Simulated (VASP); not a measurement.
ZrTiO3:

```
Zr Ti O
1.0
     1.56000   -4.87500    0.00000
     1.56000    4.87500    0.00000
     0.00000    0.00000    7.30000
Zr Ti O
2 2 6
Cartesian
  1.5600 2.4375 5.4750
  1.5600 -2.4375 1.8250
  0.0000 0.0000 3.6500
  0.0000 0.0000 0.0000
  1.5600 -4.1925 5.4750
  1.5600 4.1925 1.8250
  1.5600 1.2675 3.2850
  1.5600 -1.2675 6.9350
  1.5600 -1.2675 4.0150
  1.5600 1.2675 0.3650
```

The cell was built by a generator and needn't be a form met in nature.

```yaml
Program: VASP 6.6.1
Task: relaxation of cell and atoms
Functional: PBE
Potentials_or_basis: VASP PAW PBE potentials, release 64 (Zr_sv, Ti_sv, O)
Cutoff: 520 eV
k_mesh: 5 × 5 × 2
Occupations: gaussian, width 0.15 eV
Spin: no spin polarisation
```

At the start: pressure -8.2 GPa; volume 11.10 Å³/atom.

How do energy, volume and symmetry change on relaxing?

Over 12 steps the energy falls by 161.9 meV/atom and the volume is 10.61 Å³/atom (-4.5 %); space group Cmcm (No. 63, to 0.05 Å).

The path:
```
step  energy change (eV)  largest force (eV/Å)  pressure (GPa)  volume (Å³)
   1              0.0000                2.1443           -8.23       111.03
   2             -0.9210                1.1564           10.35       102.09
   3             -0.9229                1.1246           10.81       101.82
   4             -1.3332                0.7157           -2.07       107.04
   5             -1.3567                0.7069           -0.06       106.04
   6             -1.4893                0.5163           -1.11       106.49
   7             -1.5146                0.6403           -1.56       106.74
   8             -1.5752                0.2954            1.85       105.20
   9             -1.5800                0.2066            2.78       104.81
  10             -1.6140                0.1733           -0.25       106.25
  11             -1.6152                0.1707           -0.63       106.34
  12             -1.6193                0.0489           -0.03       106.07
```

Final structure:
```yaml
crystal:
  lattice:
    - [1.53320, -4.98222, 0.00000]
    - [1.53320, 4.98222, 0.00000]
    - [0.00000, 0.00000, 6.94290]
  atoms:
    - { symbol: Zr, position: [0.24054, 0.75946, 0.75000] }
    - { symbol: Zr, position: [0.75946, 0.24054, 0.25000] }
    - { symbol: Ti, position: [0.00000, 0.00000, 0.50000] }
    - { symbol: Ti, position: [0.00000, 0.00000, 0.00000] }
    - { symbol: O, position: [0.89522, 0.10478, 0.75000] }
    - { symbol: O, position: [0.10478, 0.89522, 0.25000] }
    - { symbol: O, position: [0.35762, 0.64238, 0.44129] }
    - { symbol: O, position: [0.64238, 0.35762, 0.94129] }
    - { symbol: O, position: [0.64238, 0.35762, 0.55871] }
    - { symbol: O, position: [0.35762, 0.64238, 0.05871] }
```

Caveat: the k mesh is coarse (spacing up to 0.43 Å⁻¹), so the values aren't converged.

The PBE cell relaxation behind this (10 atoms in its input) needed 27 min of wall time on one MPI rank of Intel Xeon Platinum 8375C (Ice Lake). Launch command: `mpirun -np 1 vasp_std > vasp.out`. The host was shared, so the time is rough.
